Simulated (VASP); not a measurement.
Calculation: PBEsol GGA, VASP's PBE PAW potentials (set 64) (plane waves; VASP 6.6.1). Each cell was relaxed at this level.

Problem. Which of these has an unstable (imaginary) mode at Γ?
(A) CsSnI3, Pm-3m (221)
(B) YB2, P6/mmm (191)
(C) CaAlSiH, P3m1 (156)
(D) CuNi, Cmmm (65)

Solution. D, CuNi, Cmmm (65). Its optical Γ-point modes are 69i, 181, 291 cm⁻¹. The run started spin-polarised and ended without a moment. This ordered cell is hypothetical: real Cu–Ni alloys are disordered fcc solid solutions.
